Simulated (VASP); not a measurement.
These are PBE GGA, VASP's PBE PAW potentials (set 64) (plane waves; VASP 6.6.1) values and carry that method's errors.

Input for VASP

INCAR:
```
ALGO  =  Normal
EDIFF  =  1E-6
EDIFFG  =  -0.02
ENCUT  =  500
GGA  =  PE
IBRION  =  2
ISIF  =  3
ISMEAR  =  0
LASPH  =  .TRUE.
LCHARG  =  .FALSE.
LMAXMIX  =  4
LREAL  =  .FALSE.
LWAVE  =  .FALSE.
NELM  =  100
NSW  =  40
PREC  =  Accurate
PSTRESS  =  100
SIGMA  =  0.05
SYSTEM  =  SnTe
```

**KPOINTS**
```
Automatic mesh
0
Gamma
7 7 7
0 0 0
```

POSCAR:
```
SnTe
1.0
  0.0000000000   3.0988792178   3.0988792178
  3.0988792178   0.0000000000   3.0988792178
  3.0988792178   3.0988792178   0.0000000000
Sn Te
1 1
Cartesian
  0.0000000000   0.0000000000   0.0000000000
  3.0988792178   3.0988792178   3.0988792178
```

POTCAR, in this order: Sn_d Te (PBE.64 set). Program: vasp_std.

Output

**OSZICAR**
```
       N       E                     dE             d eps       ncg     rms          rms(c)
DAV:   1     0.124153658959E+03    0.12415E+03   -0.95323E+03   560   0.163E+03
DAV:   2     0.363759709436E+01   -0.12052E+03   -0.11824E+03   572   0.368E+02
DAV:   3    -0.724216833781E+01   -0.10880E+02   -0.10764E+02   740   0.988E+01
DAV:   4    -0.750592907554E+01   -0.26376E+00   -0.26370E+00   622   0.172E+01
DAV:   5    -0.751647930492E+01   -0.10550E-01   -0.10550E-01   828   0.331E+00    0.549E+00
DAV:   6    -0.747849156272E+01    0.37988E-01   -0.93260E-02   768   0.252E+00    0.346E+00
DAV:   7    -0.747996388718E+01   -0.14723E-02   -0.45609E-02   694   0.134E+00    0.631E-01
DAV:   8    -0.747955326865E+01    0.41062E-03   -0.72256E-03   676   0.799E-01    0.188E-01
DAV:   9    -0.747968096644E+01   -0.12770E-03   -0.43942E-04   674   0.244E-01    0.577E-02
DAV:  10    -0.747967886118E+01    0.21053E-05   -0.51518E-05   724   0.822E-02    0.244E-02
DAV:  11    -0.747968109656E+01   -0.22354E-05   -0.19157E-05   638   0.474E-02    0.451E-03
DAV:  12    -0.747968097315E+01    0.12341E-06   -0.26569E-06   490   0.221E-02
   1 F= -.37648987E+01 E0= -.37648987E+01  d E =-.376490E+01
       N       E                     dE             d eps       ncg     rms          rms(c)
DAV:   1    -0.102390509786E+02   -0.27594E+01   -0.62849E+01   692   0.116E+02    0.113E+01
DAV:   2    -0.758153641088E+01    0.26575E+01   -0.55227E+00   680   0.484E+01    0.427E+00
DAV:   3    -0.702631999264E+01    0.55522E+00   -0.13912E+00   698   0.205E+01    0.972E-01
DAV:   4    -0.700600645528E+01    0.20314E-01   -0.67083E-02   726   0.228E+00    0.884E-01
DAV:   5    -0.700090109495E+01    0.51054E-02   -0.44022E-03   630   0.682E-01    0.299E-01
DAV:   6    -0.700009514376E+01    0.80595E-03   -0.93207E-04   868   0.300E-01    0.493E-02
DAV:   7    -0.700008293495E+01    0.12209E-04   -0.82906E-05   720   0.121E-01    0.238E-02
DAV:   8    -0.700008195173E+01    0.98322E-06   -0.86336E-06   666   0.355E-02
   2 F= -.37640531E+01 E0= -.37640531E+01  d E =0.845574E-03
       N       E                     dE             d eps       ncg     rms          rms(c)
DAV:   1    -0.803868944961E+01   -0.10386E+01   -0.18090E+01   686   0.806E+01    0.532E+00
DAV:   2    -0.745813486442E+01    0.58055E+00   -0.96959E-01   680   0.178E+01    0.215E+00
DAV:   3    -0.730403669369E+01    0.15410E+00   -0.43671E-01   700   0.107E+01    0.377E-01
DAV:   4    -0.729979890089E+01    0.42378E-02   -0.13918E-02   576   0.113E+00    0.461E-01
DAV:   5    -0.729768386772E+01    0.21150E-02   -0.15284E-03   846   0.347E-01    0.133E-01
DAV:   6    -0.729756845093E+01    0.11542E-03   -0.33076E-04   698   0.317E-01    0.236E-02
DAV:   7    -0.729756657645E+01    0.18745E-05   -0.15559E-05   744   0.506E-02    0.536E-03
DAV:   8    -0.729756702224E+01   -0.44579E-06   -0.23706E-06   434   0.222E-02
   3 F= -.38322683E+01 E0= -.38322683E+01  d E =-.673696E-01
```

OUTCAR:
```
------------------------ aborting loop because EDIFF is reached ----------------------------------------
  FORCE on cell =-STRESS in cart. coord.  units (eV):
  Direction    XX          YY          ZZ          XY          YZ          ZX
  --------------------------------------------------------------------------------------
  Total        3.4631211      3.4631211      3.4631211     -0.0000000      0.0000000     -0.0000000
  in kB       99.9371595     99.9371595     99.9371595     -0.0000000      0.0000000     -0.0000000
  external PRESSURE =      -0.0628405 kB  Pullay stress =     100.0000000 kB
  volume of cell :       55.52
      direct lattice vectors                 reciprocal lattice vectors
    -0.000000000  3.027892290  3.027892290    -0.165131369  0.165131369  0.165131369
     3.027892290 -0.000000000  3.027892290     0.165131369 -0.165131369  0.165131369
     3.027892290  3.027892290 -0.000000000     0.165131369  0.165131369 -0.165131369
 POSITION                                       TOTAL-FORCE (eV/Angst)
 -----------------------------------------------------------------------------------
      0.00000      0.00000      0.00000         0.000000      0.000000      0.000000
      3.02789      3.02789      3.02789        -0.000000      0.000000     -0.000000
 -----------------------------------------------------------------------------------
    total drift:                                0.000000     -0.000000     -0.000000
  FREE ENERGIE OF THE ION-ELECTRON SYSTEM (eV)
  ---------------------------------------------------
  free  energy   TOTEN  =        -7.2975670222 eV

  energy  without entropy=       -7.2975670222  energy(sigma->0) =       -7.29756702
  enthalpy is  TOTEN    =        -3.8322682911 eV   P V=        3.4652987311

 reached required accuracy - stopping structural energy minimisation
```
(Selected blocks of OUTCAR.)

**CONTCAR**
```
SnTe
   1.00000000000000
    -0.0000000000000000    3.0278922898165463    3.0278922898165463
     3.0278922898165463   -0.0000000000000000    3.0278922898165463
     3.0278922898165463    3.0278922898165463   -0.0000000000000000
  Sn              Te
     1     1
Direct
     0.0000000000000000    0.0000000000000000    0.0000000000000000
     0.5000000000000000    0.5000000000000000    0.5000000000000000
```

### OUTCAR
```
 val. band max:        8.3572069121   @ k =   0.4286   0.0000   0.0000

 cond. band min:       8.8339235480   @ k =   0.4286   0.0000   0.0000


 Fermi energy:         8.5945781955

 k-point     1 :       0.0000    0.0000    0.0000
  band No.  band energies     occupation
      1     -13.4523      2.00000
      2     -13.4523      2.00000
      3     -13.4379      2.00000
      4     -13.4379      2.00000
      5     -13.4379      2.00000
      6      -5.2221      2.00000
      7       4.3949      2.00000
      8       6.0575      2.00000
      9       6.0575      2.00000
     10       6.0575      2.00000
     11      12.1429      0.00000
     12      12.1429      0.00000
     13      12.1429      0.00000
     14      13.0619      0.00000

 k-point     2 :       0.1429    0.0000    0.0000
  band No.  band energies     occupation
      1     -13.4539      2.00000
      2     -13.4539      2.00000
      3     -13.4375      2.00000
      4     -13.4360      2.00000
      5     -13.4360      2.00000
      6      -5.0185      2.00000
      7       3.0329      2.00000
      8       6.0884      2.00000
      9       6.0884      2.00000
     10       7.0549      2.00000
     11      11.1370      0.00000
     12      11.1370      0.00000
     13      11.2462      0.00000
     14      13.0334      0.00000

 k-point     3 :       0.2857    0.0000    0.0000
  band No.  band energies     occupation
      1     -13.4580      2.00000
      2     -13.4580      2.00000
      3     -13.4366      2.00000
      4     -13.4312      2.00000
      5     -13.4312      2.00000
      6      -4.4490      2.00000
      7       1.1463      2.00000
      8       6.2099      2.00000
      9       6.2099      2.00000
     10       7.9147      2.00000
     11       9.7419      0.00000
     12       9.7419      0.00000
     13      10.0210      0.00000
     14      13.8761      0.00000

 k-point     4 :       0.4286    0.0000    0.0000
  band No.  band energies     occupation
...
```

Energy and stress use the plane-wave basis of the starting cell. Unless said otherwise, spin-orbit coupling is left out, though it shifts the bands of the heavy elements here.

The compound is SnTe in the rock salt structure, which distorts at low temperature. This run relaxes it under an external pressure of 10 GPa. Symmetry was kept, so distortions that lower it aren't found, though real SnTe leaves rock salt for an orthorhombic structure at such pressures. The band edges printed are those of the 7×7×7 mesh, which misses the L point. SnTe's gap lies at or near L, so these edges don't give the true gap.
